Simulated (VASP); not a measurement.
These are PBEsol GGA, VASP's PBE PAW potentials (set 64) (plane waves; VASP) values and carry that method's errors.

The input files of a VASP run:

### KPOINTS
```
Automatic mesh
0
Gamma
8 8 8
0 0 0
```

POSCAR:
```
Be2C
1
    0.0000000000     2.1585273664     2.1585273664
    2.1585273664     0.0000000000     2.1585273664
    2.1585273664     2.1585273664    -0.0000000000
Be C
2 1
Direct
  0.2500000000   0.2500000000   0.2500000000
  0.7500000000   0.7500000000   0.7500000000
  0.0000000000   1.0000000000   1.0000000000
```

**INCAR**
```
ALGO=Normal
EDIFF=1E-7
ENCUT=600
GGA=PS
ISIF=2
ISMEAR=0
LASPH=.True.
LCHARG=.False.
LREAL=.False.
LWAVE=.False.
NELM=100
PREC=Accurate
SIGMA=0.05
SYSTEM=Be2C
```

POTCAR, in this order: Be C (PBE.64 set). Program: vasp_std.

Output of the run:

### OUTCAR
```
 ion  position               nearest neighbor table
   1  0.250  0.250  0.250-   3 1.87   3 1.87   3 1.87   3 1.87   2 2.16   2 2.16   2 2.16   2 2.16
                             2 2.16   2 2.16
   2  0.750  0.750  0.750-   3 1.87   3 1.87   3 1.87   3 1.87   1 2.16   1 2.16   1 2.16   1 2.16
                             1 2.16   1 2.16
   3  0.000  0.000  0.000-   1 1.87   2 1.87   2 1.87   2 1.87   2 1.87   1 1.87   1 1.87   1 1.87
  LATTYP: Found a face centered cubic cell.
 ALAT       =     4.3170547328
 Subroutine PRICEL returns:
 Original cell was already a primitive cell.
 Subroutine GETGRP returns: Found 48 space group operations
The static configuration has the point symmetry O_h .
The dynamic configuration has the point symmetry O_h .
 Subroutine INISYM returns: Found 48 space group operations
 Subroutine IBZKPT returns following result:
 Found     29 irreducible k-points:

 Following reciprocal coordinates:
            Coordinates               Weight
  0.000000  0.000000  0.000000      1.000000
  0.125000  0.000000  0.000000      8.000000
  0.250000  0.000000  0.000000      8.000000
  0.375000  0.000000  0.000000      8.000000
  0.500000  0.000000  0.000000      4.000000
  0.125000  0.125000  0.000000      6.000000
  0.250000  0.125000  0.000000     24.000000
  0.375000  0.125000  0.000000     24.000000
  0.500000  0.125000  0.000000     24.000000
 -0.375000  0.125000  0.000000     24.000000
 -0.250000  0.125000  0.000000     24.000000
 -0.125000  0.125000  0.000000     12.000000
  0.250000  0.250000  0.000000      6.000000
  0.375000  0.250000  0.000000     24.000000
  0.500000  0.250000  0.000000     24.000000
 -0.375000  0.250000  0.000000     24.000000
 -0.250000  0.250000  0.000000     12.000000
  0.375000  0.375000  0.000000      6.000000
  0.500000  0.375000  0.000000     24.000000
 -0.375000  0.375000  0.000000     12.000000
  0.500000  0.500000  0.000000      3.000000
  0.375000  0.250000  0.125000     24.000000
  0.500000  0.250000  0.125000     48.000000
 -0.375000  0.250000  0.125000     24.000000
  0.500000  0.375000  0.125000     24.000000
 -0.375000  0.375000  0.125000     48.000000
 -0.250000  0.375000  0.125000     24.000000
 -0.375000  0.500000  0.125000     12.000000
 -0.250000  0.500000  0.250000      6.000000
   k-points           NKPTS =     29   k-points in BZ     NKDIM =     29   number of bands    NBANDS=      8
   number of dos      NEDOS =    301   number of ions     NIONS =      3
   total plane-waves  NPLWV =  13824
   dimension x,y,z NGX =    24 NGY =   24 NGZ =   24
   dimension x,y,z NGXF=    48 NGYF=   48 NGZF=   48
   ions per type =               2   1
   PREC   = accura    normal or accurate (medium, high low for compatibility)
   ISTART =      0    job   : 0-new  1-cont  2-samecut
   ICHARG =      2    charge: 1-file 2-atom 10-const
   ISPIN  =      1    spin polarized calculation?
   LNONCOLLINEAR =      F non collinear calculations
   LSORBIT =      F    spin-orbit coupling
   INIWAV =      1    electr: 0-lowe 1-rand  2-diag
   ENCUT  =  600.0 eV  44.10 Ry    6.64 a.u.   6.10  6.10  6.10*2*pi/ulx,y,z
   NELM   =    100;   NELMIN=  2; NELMDL= -5     # of ELM steps
   EDIFF  = 0.1E-06   stopping-criterion for ELM
   LREAL  =      F    real-space projection
   NLSPLINE    = F    spline interpolate recip. space projectors
   LMAXMIX     =    2 max onsite mixed and CHGCAR
   VOSKOWN=      0    Vosko Wilk Nusair interpolation
   EDIFFG = 0.1E-05   stopping-criterion for IOM
   NSW    =      0    number of steps for IOM
   NBLOCK =      1;   KBLOCK =      1    inner block; outer block
   IBRION =     -1    ionic relax: 0-MD 1-quasi-New 2-CG
   NFREE  =      0    steps in history (QN), initial steepest desc. (CG)
   ISIF   =      2    stress and relaxation
   ISYM   =      2    0-nonsym 1-usesym 2-fastsym
...
```

**OSZICAR**
```
       N       E                     dE             d eps       ncg     rms          rms(c)
DAV:   1     0.601378644217E+01    0.60138E+01   -0.43192E+03   464   0.101E+03
DAV:   2    -0.189576212373E+02   -0.24971E+02   -0.23766E+02   776   0.138E+02
DAV:   3    -0.194593932205E+02   -0.50177E+00   -0.50177E+00   512   0.191E+01
DAV:   4    -0.194631444794E+02   -0.37513E-02   -0.37513E-02   752   0.163E+00
DAV:   5    -0.194631469824E+02   -0.25030E-05   -0.25030E-05   544   0.286E-02    0.525E+00
DAV:   6    -0.184802795151E+02    0.98287E+00   -0.39263E+00   496   0.111E+01    0.214E+00
DAV:   7    -0.184251054416E+02    0.55174E-01   -0.15324E-01   640   0.298E+00    0.123E+00
DAV:   8    -0.184124727740E+02    0.12633E-01   -0.99730E-03   472   0.126E+00    0.146E-01
DAV:   9    -0.184124857212E+02   -0.12947E-04   -0.76577E-05   760   0.943E-02    0.114E-01
DAV:  10    -0.184125087078E+02   -0.22987E-04   -0.11286E-04   544   0.725E-02    0.137E-02
DAV:  11    -0.184125037408E+02    0.49670E-05   -0.17101E-05   552   0.252E-02    0.535E-03
DAV:  12    -0.184125033077E+02    0.43310E-06   -0.32468E-06   584   0.123E-02    0.108E-03
DAV:  13    -0.184125033588E+02   -0.51083E-07   -0.24480E-08   384   0.186E-03
   1 F= -.18412503E+02 E0= -.18412503E+02  d E =-.183904E-14
```

### OUTCAR
```
------------------------ aborting loop because EDIFF is reached ----------------------------------------
  FORCE on cell =-STRESS in cart. coord.  units (eV):
  Direction    XX          YY          ZZ          XY          YZ          ZX
  --------------------------------------------------------------------------------------
  Total       -0.0427392     -0.0427392     -0.0427392     -0.0000000     -0.0000000      0.0000000
  in kB       -3.4043528     -3.4043528     -3.4043528     -0.0000000     -0.0000000      0.0000000
  external PRESSURE =      -3.4043528 kB  Pullay stress =       0.0000000 kB
  volume of cell :       20.11
      direct lattice vectors                 reciprocal lattice vectors
     0.000000000  2.158527366  2.158527366    -0.231639407  0.231639407  0.231639407
     2.158527366  0.000000000  2.158527366     0.231639407 -0.231639407  0.231639407
     2.158527366  2.158527366  0.000000000     0.231639407  0.231639407 -0.231639407
  FREE ENERGIE OF THE ION-ELECTRON SYSTEM (eV)
  ---------------------------------------------------
  free  energy   TOTEN  =       -18.4125033588 eV

  energy  without entropy=      -18.4125033588  energy(sigma->0) =      -18.41250336
```
(Selected blocks of OUTCAR.)

The compound is Be2C in the antifluorite structure. It was relaxed first.
